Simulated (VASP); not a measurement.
A convergence study with VASP on Mg (hcp): a few settings are varied, all else stays as given below, so the limit is that of these other settings. The cell's lengths are 1 % over those of the tabulated start and one atom is moved, so it is off equilibrium.

```
Mg
1.0
    1.62105    -2.80774     0.00000
    1.62105     2.80774     0.00000
    0.00000     0.00000     5.26210
Mg
2
Direct
  0.33333   0.66667   0.25000
  0.68536   0.35202   0.75000
```

Method: PBE GGA, VASP's PBE PAW potentials (set 64) (plane waves; VASP). The last row used: ADDGRID = .TRUE., 500 eV cut-off, 14×14×8 Γ-centred mesh, first-order Methfessel-Paxton smearing of 0.10 eV, potentials Mg.

```csv
setting,E (eV/atom),pressure (GPa),largest force (eV/Å),plane waves
"ADDGRID = unset, ENCUT = 200, PREC = Low",-1.5006,-1.54,0.041,320
"ADDGRID = unset, ENCUT = 200, PREC = Normal",-1.5010,-1.53,0.038,320
"ADDGRID = .TRUE., ENCUT = 200, PREC = Normal",-1.5010,-1.53,0.038,320
"ADDGRID = .TRUE., ENCUT = 200, PREC = Accurate",…,-1.53,0.038,320
"ADDGRID = unset, ENCUT = 300, PREC = Low",…,-1.56,0.041,578
"ADDGRID = unset, ENCUT = 300, PREC = Normal",-1.5023,-1.55,0.038,578
"ADDGRID = .TRUE., ENCUT = 300, PREC = Normal",-1.5023,-1.55,0.038,578
"ADDGRID = .TRUE., ENCUT = 300, PREC = Accurate",-1.5023,-1.55,0.038,578
"ADDGRID = unset, ENCUT = 400, PREC = Low",-1.5022,-1.55,0.041,882
"ADDGRID = unset, ENCUT = 400, PREC = Normal",-1.5026,-1.54,0.038,882
"ADDGRID = .TRUE., ENCUT = 400, PREC = Normal",-1.5026,-1.54,0.038,882
"ADDGRID = .TRUE., ENCUT = 400, PREC = Accurate",-1.5026,-1.54,0.038,882
"ADDGRID = unset, ENCUT = 500, PREC = Low",-1.5023,-1.56,0.040,1236
"ADDGRID = unset, ENCUT = 500, PREC = Normal",-1.5026,-1.54,0.038,1236
"ADDGRID = .TRUE., ENCUT = 500, PREC = Normal",-1.5026,-1.54,0.038,1236
"ADDGRID = .TRUE., ENCUT = 500, PREC = Accurate",-1.5026,-1.54,0.038,1236
```

Fill in the missing entries.

- ADDGRID = .TRUE., ENCUT = 200, PREC = Accurate, E (eV/atom): -1.5011
- ADDGRID = unset, ENCUT = 300, PREC = Low, E (eV/atom): -1.5018

Left out are rungs that failed or repeat a setting and relaxations that didn't move; long series are thinned to 24 rows.

The compound is Mg in the hcp structure. The cell was not relaxed at this level, it is distorted from the ideal structure.
